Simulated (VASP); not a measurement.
VASP runs on NiH₂O₂ (space group P-3m1) share one base input (PBEsol GGA, plane waves, VASP's PBE PAW potentials (set 64)) and change the settings named in each case.

**INCAR**
```
LWAVE=.FALSE.
EDIFF=1E-6
SYSTEM=Ni(HO)2
LASPH=.TRUE.
PREC=Accurate
ALGO=Normal   ! blocked Davidson
ISIF=2   ! forces and stress, cell fixed
LREAL=.FALSE.
SIGMA=0.02   ! width (eV)
LMAXMIX=4
ISMEAR=-1
ISPIN=2
LORBIT=11
LCHARG=.FALSE.
ENCUT=400   ! plane-wave cut-off (eV)
GGA=PS
NELM=100
```

**POSCAR**
```
Ni(HO)2
1
    3.1251200000     0.0000000000     0.0000000000
   -1.5625600000     2.7064330000     0.0000000000
    0.0000000000     0.0000000000     4.4734500000
Ni H O
1 2 2
Direct
  0.0000000000   0.0000000000   0.0000000000
  0.3333330000   0.6666670000   0.5590700000
  0.6666670000   0.3333330000   0.4409300000
  0.3333330000   0.6666670000   0.7751200000
  0.6666670000   0.3333330000   0.2248800000
```

File KPOINTS:
```
Automatic mesh
0
Gamma
6 6 4
0 0 0
```

POTCAR, in this order: Ni H O (PBE.64 set). Program: vasp_std. The INCAR's line for the spin-polarised start is left out here.

| change | E(σ→0) (eV/atom) | pressure (GPa) |
|---|---|---|
| base run | -5.4747 | -6.60 |
| GGA removed, POTCAR Ni H O (LDA.64 set) | -5.7911 | -11.44 |
| KPOINTS 5×5×3 Γ-centred mesh | -5.4748 | -6.56 |
| LDAU = .TRUE., LDAUJ = 0 0 0, LDAUL = 2 -1 -1, LDAUTYPE = 2, LDAUU = 3.0 0 0 | -5.3187 | -7.17 |
 Energies of different potentials or functionals have different zeros.  The run has a spin-polarised start. Other spin orders were not tried in this run. At 400 eV the pressure can carry a Pulay error.

Left out are runs that ran out of time, are held back, or changed the cell or the kind of run, fixed moments of cells without a moment, rows past the twelfth, gaps on odd meshes, pressures of charged cells and columns that move by less than the noise.

The structure comes from a computed database's NiH2O2 entry (P-3m1); how it stands against other phases isn't given here. The cell was not relaxed at this level.
